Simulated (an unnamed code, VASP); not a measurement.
## Te2Pd: VASP beside the unnamed code

One calculation is typed for both programs; each brings its own data sets. How far apart do they land? The cell is taken from a series of runs on this material, whose earlier steps may have relaxed, scaled, displaced or heated it; both programs get it as it stands.

Program: the unnamed code. Level of theory: plane waves, with VASP 6.6.1 beside it; PBEsol. Results are calculated unless marked as measured.

## Step 1: Set-up

The cell holds 3 atoms: 1 Pd and 2 Te. Cell: a = 4.163 Å, b = 4.015 Å, c = 30.424 Å, α = 90.0°, β = 90.0°, γ = 121.2°. Vacuum lies along c.

As a file:

```
Pd Te
1.0
     4.16258    0.00000    0.00000
    -2.08129    3.43324    0.00000
     0.00000    0.00000   30.42400
Pd Te
1 2
Direct
  0.00000 0.00000 0.32869
  0.33839 0.67679 0.37177
  0.66161 0.32321 0.28560
```

## Step 2: VASP: zone-centre phonons, PBEsol

Second derivatives magnify differences that forces hide, and they need a tight electronic threshold.

Lines of VASP's logs that name or quote its potential files are left out.

INCAR

```
SYSTEM = Te2Pd
PREC = Accurate
ENCUT = 500
EDIFF = 1E-08
NELM = 120
ISMEAR = 0
SIGMA = 0.02
LREAL = .FALSE.
ALGO = Normal
GGA = PS
NBANDS = 17
LASPH = .TRUE.
LORBIT = 11
LWAVE = .FALSE.
LCHARG = .FALSE.
ISIF = 2
IBRION = 8
GGA_COMPAT = .FALSE.
EFERMI = MIDGAP
NELMDL = -8
KPAR = 2
```

POSCAR

```
Te2Pd
1.0
    4.1625823335      0.0000000000      0.0000000000
   -2.0812911667      3.4332400439      0.0000000000
    0.0000000000      0.0000000000     30.4240000000
Pd Te
1 2
Direct
    0.0000000000      0.0000000000      0.3286878780
    0.3383930929      0.6767861859      0.3717740081
    0.6616069070      0.3232138141      0.2856017479
```

KPOINTS

```
Automatic mesh
0
Gamma
12 12 1
0 0 0
```

The projector-augmented-wave data sets are Pd and Te (PBE family, release 64).

Run with:

```console
mpirun -np 2 vasp_std
```

Numbers of over 12 decimals in the logs are rounded to 6 here.

The program printed:

```text
[banner, memory and clock lines left out]
running    2 mpi-ranks, on    1 nodes
 distrk:  each k-point on    1 cores,    2 groups
 distr:  one band on    1 cores,    1 groups

 POSCAR found type information on POSCAR PdTe
 POSCAR found :  2 types and       3 ions
|                                                                             |
|               ----> ADVICE to this user running VASP <----                  |
|                                                                             |
|     You enforced a specific xc type in the INCAR file but a different       |
|     [... a line on the potential file left out ...]
|     I HOPE YOU KNOW WHAT YOU ARE DOING!                                     |
|                                                                             |

 LDA part: xc-table for (Slater+PW92), standard interpolation
 POSCAR, INCAR and KPOINTS ok, starting setup
 FFT: planning ... GRIDC
 FFT: planning ... GRID_SOFT
 FFT: planning ... GRID
 WAVECAR not read
 entering main loop
       N       E                     dE             d eps       ncg     rms          rms(c)
DAV:   1     0.157949482122E+03    0.15795E+03   -0.62149E+03  1462   0.846E+02
DAV:   2     0.177026490043E+01   -0.15618E+03   -0.14836E+03  2290   0.151E+02
DAV:   3    -0.137299667369E+02   -0.15500E+02   -0.15385E+02  1739   0.591E+01
DAV:   4    -0.140564007438E+02   -0.32643E+00   -0.32623E+00  2267   0.100E+01
DAV:   5    -0.140600834834E+02   -0.36827E-02   -0.36827E-02  2291   0.104E+00
DAV:   6    -0.140601640594E+02   -0.80576E-04   -0.80576E-04  2356   0.100E-01
DAV:   7    -0.140601665930E+02   -0.25336E-05   -0.25335E-05  2353   0.163E-02
DAV:   8    -0.140601666831E+02   -0.90123E-07   -0.90023E-07  2329   0.217E-03    0.106E+01
DAV:   9    -0.138388734249E+02    0.22129E+00   -0.32701E+00  1482   0.177E+01    0.699E+00
DAV:  10    -0.136996266743E+02    0.13925E+00   -0.16569E+00  1714   0.140E+01    0.333E+00
DAV:  11    -0.136007588947E+02    0.98868E-01   -0.24881E-01  1954   0.527E+00    0.720E-01
DAV:  12    -0.135971578689E+02    0.36010E-02   -0.33391E-02  2012   0.142E+00    0.261E-01
DAV:  13    -0.135971615797E+02   -0.37107E-05   -0.19145E-03  1970   0.303E-01    0.161E-01
DAV:  14    -0.135971424201E+02    0.19160E-04   -0.31474E-04  1944   0.127E-01    0.102E-01
[...]
DAV:  25    -0.135974240741E+02   -0.10795E-05   -0.14913E-08  1572   0.833E-04    0.409E-04
DAV:  26    -0.135974246276E+02   -0.55343E-06   -0.68920E-09  1590   0.280E-04    0.358E-04
DAV:  27    -0.135974250849E+02   -0.45730E-06   -0.65806E-09  1485   0.514E-04    0.141E-04
DAV:  28    -0.135974252131E+02   -0.12827E-06   -0.31664E-10  1537   0.110E-04    0.267E-04
DAV:  29    -0.135974253131E+02   -0.10000E-06   -0.19873E-10  1310   0.114E-04    0.101E-04
DAV:  30    -0.135974253364E+02   -0.23240E-07    0.53526E-10  1523   0.414E-05    0.285E-05
DAV:  31    -0.135974253480E+02   -0.11638E-07    0.52741E-10  1260   0.738E-05    0.937E-06
DAV:  32    -0.135974253507E+02   -0.27042E-08    0.60205E-10  1485   0.161E-05
   1 F= -.13597425E+02 E0= -.13597425E+02  d E =-.218742E-13
 Linear response reoptimize wavefunctions to high precision
DAV:   1    -0.135974253510E+02   -0.26102E-09    0.61403E-10  1411   0.688E-06
DAV:   2    -0.135974253510E+02   -0.52751E-10    0.62038E-10  1372   0.240E-06
 Linear response DOF=           6
 Linear response progress:
  Degree of freedom:   1/  6
       N       E                     dE             d eps       ncg     rms          rms(c)
RMM:   1    -0.257093763127E+00   -0.25709E+00   -0.25376E-01  2654   0.341E+00
RMM:   2    -0.254034043698E+00    0.30597E-02   -0.64131E-03  2245   0.505E-01    0.177E-01
RMM:   3    -0.254140115237E+00   -0.10607E-03   -0.23967E-04  2198   0.107E-01    0.108E-01
RMM:   4    -0.254692467681E+00   -0.55235E-03   -0.46759E-04  2298   0.124E-01    0.190E-02
RMM:   5    -0.254605216180E+00    0.87252E-04   -0.17123E-05  2295   0.279E-02    0.986E-03
RMM:   6    -0.254552065901E+00    0.53150E-04   -0.10692E-05  2365   0.179E-02    0.185E-03
RMM:   7    -0.254554626428E+00   -0.25605E-05   -0.90999E-07  2513   0.579E-03    0.143E-03
RMM:   8    -0.254549390678E+00    0.52358E-05   -0.42683E-08  2552   0.133E-03    0.982E-04
RMM:   9    -0.254538179567E+00    0.11211E-04   -0.76409E-08  2524   0.159E-03    0.234E-04
RMM:  10    -0.254539355559E+00   -0.11760E-05   -0.15673E-08  2558   0.432E-04    0.776E-05
RMM:  11    -0.254540169695E+00   -0.81414E-06   -0.57817E-10  2603   0.155E-04    0.132E-05
RMM:  12    -0.254540241577E+00   -0.71882E-07   -0.30420E-08  2649   0.436E-05    0.699E-06
RMM:  13    -0.254540247670E+00   -0.60931E-08   -0.72758E-09  2687   0.141E-05    0.532E-06
 first order change of Fermi-energy   0.79662E-03
 force on displaced ion       1 direction 1 :  -9.059   0.000   0.000
 Linear response progress:
  Degree of freedom:   2/  6
       N       E                     dE             d eps       ncg     rms          rms(c)
RMM:   1    -0.257021467559E+00   -0.25702E+00   -0.25604E-01  2673   0.342E+00
RMM:   2    -0.253949083887E+00    0.30724E-02   -0.66201E-03  2262   0.515E-01    0.177E-01
RMM:   3    -0.254061785933E+00   -0.11270E-03   -0.25162E-04  2201   0.110E-01    0.107E-01
RMM:   4    -0.254632405107E+00   -0.57062E-03   -0.50281E-04  2313   0.128E-01    0.195E-02
[...]
RMM:  11    -0.254476068680E+00   -0.83894E-06   -0.33999E-09  2552   0.277E-04    0.328E-05
RMM:  12    -0.254476399193E+00   -0.33051E-06   -0.97827E-09  2637   0.701E-05    0.142E-05
RMM:  13    -0.254476554622E+00   -0.15543E-06   -0.12085E-08  2641   0.438E-05    0.691E-06
RMM:  14    -0.254476558097E+00   -0.34754E-08   -0.99543E-09  2651   0.215E-05    0.362E-06
 first order change of Fermi-energy   0.41421E-02
 force on displaced ion       1 direction 2 :  -0.000  -9.744  -0.668
 Linear response progress:
  Degree of freedom:   3/  6
       N       E                     dE             d eps       ncg     rms          rms(c)
RMM:   1    -0.277863807293E+00   -0.27786E+00   -0.25672E-01  2743   0.341E+00
RMM:   2    -0.274963616901E+00    0.29002E-02   -0.68039E-03  2278   0.539E-01    0.181E-01
RMM:   3    -0.274967333882E+00   -0.37170E-05   -0.34535E-04  2340   0.134E-01    0.106E-01
RMM:   4    -0.275434846047E+00   -0.46751E-03   -0.70164E-04  2503   0.151E-01    0.269E-02
RMM:   5    -0.275399877159E+00    0.34969E-04   -0.33364E-05  2512   0.309E-02    0.155E-02
RMM:   6    -0.275339170660E+00    0.60706E-04   -0.13950E-05  2459   0.206E-02    0.521E-03
RMM:   7    -0.275322277424E+00    0.16893E-04   -0.85291E-07  2517   0.595E-03    0.145E-03
RMM:   8    -0.275303407924E+00    0.18869E-04   -0.15406E-07  2603   0.201E-03    0.476E-04
RMM:   9    -0.275303608946E+00   -0.20102E-06   -0.68006E-09  2645   0.469E-04    0.381E-04
RMM:  10    -0.275303944606E+00   -0.33566E-06   -0.19513E-09  2649   0.174E-04    0.293E-04
RMM:  11    -0.275304831067E+00   -0.88646E-06   -0.14658E-08  2615   0.301E-04    0.719E-05
RMM:  12    -0.275304811895E+00    0.19171E-07   -0.38437E-08  2660   0.123E-04    0.154E-05
RMM:  13    -0.275304833991E+00   -0.22096E-07   -0.57493E-08  2686   0.685E-05    0.782E-06
RMM:  14    -0.275304840487E+00   -0.64961E-08   -0.21821E-09  2764   0.263E-05    0.758E-06
 first order change of Fermi-energy  -0.12125E-02
 force on displaced ion       1 direction 3 :  -0.000  -0.668 -10.440
 Linear response progress:
  Degree of freedom:   4/  6
       N       E                     dE             d eps       ncg     rms          rms(c)
RMM:   1    -0.433527693425E-01   -0.43353E-01    0.37334E-02  6088   0.105E+00
RMM:   2    -0.428688848509E-01    0.48388E-03   -0.20544E-03  4172   0.239E-01    0.732E-02
RMM:   3    -0.428291148650E-01    0.39770E-04   -0.10410E-04  4139   0.602E-02    0.482E-02
RMM:   4    -0.427885694127E-01    0.40545E-04   -0.17308E-05  4330   0.250E-02    0.141E-02
RMM:   5    -0.427809040818E-01    0.76653E-05   -0.12291E-06  4464   0.749E-03    0.391E-03
RMM:   6    -0.427770721453E-01    0.38319E-05   -0.22567E-07  4502   0.267E-03    0.111E-03
RMM:   7    -0.427767607767E-01    0.31137E-06    0.42534E-08  4549   0.105E-03    0.660E-04
RMM:   8    -0.427765876063E-01    0.17317E-06    0.72718E-09  4542   0.352E-04    0.240E-04
RMM:   9    -0.427765447161E-01    0.42890E-07    0.75978E-09  4537   0.176E-04    0.384E-05
RMM:  10    -0.427765418433E-01    0.28728E-08   -0.10154E-08  4653   0.565E-05    0.185E-05
 first order change of Fermi-energy  -0.42127E-03
 force on displaced ion       2 direction 1 :  -5.361  -0.001   0.000
 Linear response progress:
  Degree of freedom:   5/  6
       N       E                     dE             d eps       ncg     rms          rms(c)
RMM:   1    -0.426800838300E-01   -0.42680E-01    0.34771E-02  3560   0.105E+00
RMM:   2    -0.421354090494E-01    0.54467E-03   -0.20684E-03  2416   0.241E-01    0.731E-02
RMM:   3    -0.420971311227E-01    0.38278E-04   -0.10742E-04  2405   0.611E-02    0.479E-02
RMM:   4    -0.420566912943E-01    0.40440E-04   -0.20440E-05  2519   0.287E-02    0.167E-02
RMM:   5    -0.420495438074E-01    0.71475E-05   -0.14977E-05  2556   0.228E-02    0.917E-03
RMM:   6    -0.420459894763E-01    0.35543E-05   -0.28092E-06  2584   0.117E-02    0.293E-03
RMM:   7    -0.420435292632E-01    0.24602E-05   -0.59050E-08  2605   0.205E-03    0.648E-04
RMM:   8    -0.420433249757E-01    0.20429E-06   -0.23659E-09  2667   0.487E-04    0.405E-04
RMM:   9    -0.420430502388E-01    0.27474E-06    0.17842E-08  2636   0.230E-04    0.777E-05
RMM:  10    -0.420430150156E-01    0.35223E-07    0.42650E-08  2682   0.759E-05    0.243E-05
RMM:  11    -0.420430215666E-01   -0.65509E-08    0.27186E-08  2692   0.306E-05    0.130E-05
 first order change of Fermi-energy   0.27420E+00
 force on displaced ion       2 direction 2 :  -0.000  -5.867  -0.242
 Linear response progress:
  Degree of freedom:   6/  6
       N       E                     dE             d eps       ncg     rms          rms(c)
RMM:   1    -0.736815349730E-01   -0.73682E-01    0.33381E-02  3399   0.101E+00
RMM:   2    -0.729785500841E-01    0.70298E-03   -0.16220E-03  2422   0.224E-01    0.140E-01
RMM:   3    -0.728656386556E-01    0.11291E-03   -0.11690E-04  2466   0.631E-02    0.919E-02
RMM:   4    -0.727943137975E-01    0.71325E-04   -0.78853E-05  2599   0.490E-02    0.295E-02
RMM:   5    -0.727660538987E-01    0.28260E-04   -0.45416E-05  2574   0.415E-02    0.140E-02
RMM:   6    -0.727776158612E-01   -0.11562E-04   -0.63813E-06  2608   0.163E-02    0.732E-03
RMM:   7    -0.727840985595E-01   -0.64827E-05   -0.53044E-07  2625   0.348E-03    0.135E-03
RMM:   8    -0.727840084899E-01    0.90070E-07   -0.81901E-08  2633   0.130E-03    0.823E-04
RMM:   9    -0.727841475706E-01   -0.13908E-06   -0.44332E-08  2631   0.103E-03    0.566E-04
RMM:  10    -0.727856488001E-01   -0.15012E-05   -0.24902E-08  2611   0.404E-04    0.289E-04
RMM:  11    -0.727874557385E-01   -0.18069E-05   -0.66054E-08  2583   0.292E-04    0.138E-04
RMM:  12    -0.727895732918E-01   -0.21176E-05   -0.67059E-08  2671   0.379E-04    0.166E-04
RMM:  13    -0.727898153034E-01   -0.24201E-06   -0.14694E-07  2732   0.171E-04    0.634E-05
RMM:  14    -0.727901658601E-01   -0.35056E-06   -0.29221E-07  2721   0.925E-05    0.278E-05
RMM:  15    -0.727902044983E-01   -0.38638E-07   -0.15303E-07  2789   0.918E-05    0.257E-05
RMM:  16    -0.727902120469E-01   -0.75485E-08   -0.12376E-07  2752   0.314E-05    0.219E-05
RMM:  17    -0.727902373034E-01   -0.25257E-07    0.23259E-08  2782   0.337E-05    0.362E-06
RMM:  18    -0.727902507010E-01   -0.13398E-07   -0.32929E-08  2633   0.176E-05    0.622E-06
RMM:  19    -0.727902577346E-01   -0.70336E-08   -0.53394E-09  2513   0.138E-05    0.253E-06
 first order change of Fermi-energy   0.40475E-01
 force on displaced ion       2 direction 3 :  -0.000  -0.240  -7.082
 Linear response finished
```

Parts of OUTCAR (step 2):

```text
ion  position               nearest neighbor table
   1  0.000  0.000  0.329-   3 2.67   2 2.67   2 2.70   3 2.70   3 2.70   2 2.70
   2  0.338  0.677  0.372-   1 2.67   1 2.70   1 2.70   3 3.43   3 3.56   3 3.56
   3  0.662  0.323  0.286-   1 2.67   1 2.70   1 2.70   2 3.43   2 3.56   2 3.56

  LATTYP: Found a base centered orthorhombic cell.
 ALAT       =     4.1625823335
 B/A-ratio  =     1.6495721977
 C/A-ratio  =     7.3089244999

 Subroutine GETGRP returns: Found  4 space group operations
 (whereof  2 operations were pure point group operations)

The static configuration has the point symmetry C_1h.
 The point group associated with its full space group is C_2h.

 Found     43 irreducible k-points:

   k-points           NKPTS =     43   k-points in BZ     NKDIM =     43   number of bands    NBANDS=     17

   dimension x,y,z NGX =    30 NGY =   30 NGZ =  224
   dimension x,y,z NGXF=    60 NGYF=   60 NGZF=  448

   ENCUT  =  500.0 eV  36.75 Ry    6.06 a.u.   7.59  7.32 55.47*2*pi/ulx,y,z

   NELECT =      22.0000    total number of electrons

 k-points in reciprocal lattice and weights: Automatic mesh
   0.00000000  0.00000000  0.00000000       0.007
   0.08333333 -0.00000000  0.00000000       0.028
   0.16666667 -0.00000000  0.00000000       0.028
   0.25000000 -0.00000000  0.00000000       0.028
   0.33333333 -0.00000000  0.00000000       0.028
   0.41666667 -0.00000000  0.00000000       0.028
   0.50000000 -0.00000000  0.00000000       0.014
   0.00000000  0.08333333  0.00000000       0.014
   0.08333333  0.08333333  0.00000000       0.028
[...]
0.16666667  0.41666667  0.00000000       0.014
   0.00000000  0.50000000  0.00000000       0.007

 average (electrostatic) potential at core
       1 -83.8986       2 -97.0246       3 -97.0246

  Total       -2.1860551     -0.6412940     -0.0091807     -0.0000000     -0.0011652     -0.0000000
  in kB       -8.0554235     -2.3631128     -0.0338302     -0.0000000     -0.0042935     -0.0000000
  external PRESSURE =      -3.4841222 kB  Pullay stress =       0.0000000 kB

  energy-cutoff  :      500.00
  volume of cell :      434.79
      direct lattice vectors                 reciprocal lattice vectors
     4.162582333  0.000000000  0.000000000     0.240235488  0.145635025  0.000000000
    -2.081291167  3.433240044  0.000000000     0.000000000  0.291270050  0.000000000
     0.000000000  0.000000000 30.424000000     0.000000000  0.000000000  0.032868788

 POSITION                                       TOTAL-FORCE (eV/Angst)
 -----------------------------------------------------------------------------------
      0.00000      0.00000     10.00000         0.000000      0.000000      0.000000
     -0.00000      2.32357     11.31085        -0.000000     -0.000484     -0.000803
      2.08129      1.10967      8.68915         0.000000      0.000484      0.000803
 -----------------------------------------------------------------------------------
    total drift:                                0.000000      0.000003     -0.000062

 Eigenvectors and eigenvalues of the dynamical matrix
 ----------------------------------------------------

   1 f  =    5.941313 THz    37.330369 2PiTHz  198.180860 cm-1    24.571284 meV
             X         Y         Z           dx          dy          dz
      0.000000  0.000000 10.000000    -0.000000   -0.436309   -0.717800
     -0.000000  2.323569 11.310852     0.000000    0.199386    0.327787
      2.081291  1.109671  8.689148     0.000000    0.199386    0.327787

   2 f  =    5.514398 THz    34.647985 2PiTHz  183.940520 cm-1    22.805708 meV
             X         Y         Z           dx          dy          dz
      0.000000  0.000000 10.000000    -0.000000   -0.717584    0.436301
     -0.000000  2.323569 11.310852     0.000000    0.328023   -0.199395
      2.081291  1.109671  8.689148     0.000000    0.328023   -0.199395

   3 f  =    5.431564 THz    34.127525 2PiTHz  181.177482 cm-1    22.463135 meV
             X         Y         Z           dx          dy          dz
      0.000000  0.000000 10.000000    -0.839761    0.000000   -0.000000
     -0.000000  2.323569 11.310852     0.383928   -0.000000    0.000000
      2.081291  1.109671  8.689148     0.383928   -0.000000    0.000000

   4 f  =    4.140683 THz    26.016677 2PiTHz  138.118311 cm-1    17.124480 meV
             X         Y         Z           dx          dy          dz
      0.000000  0.000000 10.000000     0.000000    0.000000   -0.000000
     -0.000000  2.323569 11.310852    -0.000000   -0.050506   -0.705301
      2.081291  1.109671  8.689148     0.000000    0.050506    0.705301

   5 f  =    3.619926 THz    22.744668 2PiTHz  120.747748 cm-1    14.970806 meV
             X         Y         Z           dx          dy          dz
      0.000000  0.000000 10.000000     0.000000   -0.000000    0.000000
     -0.000000  2.323569 11.310852     0.000000    0.705301   -0.050506
      2.081291  1.109671  8.689148    -0.000000   -0.705301    0.050506

   6 f  =    3.440657 THz    21.618286 2PiTHz  114.767965 cm-1    14.229408 meV
             X         Y         Z           dx          dy          dz
      0.000000  0.000000 10.000000    -0.000000   -0.000000   -0.000000
     -0.000000  2.323569 11.310852    -0.707107    0.000000   -0.000000
      2.081291  1.109671  8.689148     0.707107   -0.000000    0.000000

   7 f/i=    0.000591 THz     0.003716 2PiTHz    0.019727 cm-1     0.002446 meV
             X         Y         Z           dx          dy          dz
      0.000000  0.000000 10.000000    -0.000000    0.192440    0.507290
     -0.000000  2.323569 11.310852    -0.000000    0.210701    0.555353
      2.081291  1.109671  8.689148    -0.000000    0.210701    0.555353

   8 f/i=    0.002771 THz     0.017411 2PiTHz    0.092430 cm-1     0.011460 meV
             X         Y         Z           dx          dy          dz
      0.000000  0.000000 10.000000     0.000000    0.507616   -0.192513
     -0.000000  2.323569 11.310852     0.000000    0.555204   -0.210668
      2.081291  1.109671  8.689148     0.000000    0.555204   -0.210668

   9 f/i=    0.003067 THz     0.019273 2PiTHz    0.102318 cm-1     0.012686 meV
             X         Y         Z           dx          dy          dz
      0.000000  0.000000 10.000000     0.542956   -0.000000    0.000000
     -0.000000  2.323569 11.310852     0.593801   -0.000000    0.000000
      2.081291  1.109671  8.689148     0.593801   -0.000000    0.000000

 ELASTIC MODULI CONTR FROM IONIC RELAXATION (kBar)
 Direction    XX          YY          ZZ          XY          YZ          ZX
 --------------------------------------------------------------------------------
 XX        -103.7427    -58.4686    -97.1662     -0.0000     41.2305      0.0000
 YY         -58.4686   -117.2579    -98.2309     -0.0000    -55.4035     -0.0000
 ZZ         -97.1662    -98.2309   -113.4196     -0.0000     -1.9312     -0.0000
 XY          -0.0000     -0.0000     -0.0000    -27.9346     -0.0000     43.5659
 YZ          41.2305    -55.4035     -1.9312     -0.0000    -89.7429     -0.0000
 ZX           0.0000     -0.0000     -0.0000     43.5659     -0.0000    -67.9441
 --------------------------------------------------------------------------------
```

[end of part 1 of 2]

[Lines on the potential files, build, host, timing and source positions are cut from VASP's logs without a mark.]

[Logs are printed without paths, hosts, clocks, repeated set-up lines and the standing remarks that a program may print on its own settings, such as how far it seeks lower states.]

[Hosts, paths, dates, database ids (printed as entryN), source tags and the programs' standing remarks are cut or masked in the printed files.]

[VASP runs that did not converge can be left out without a line of their own.]
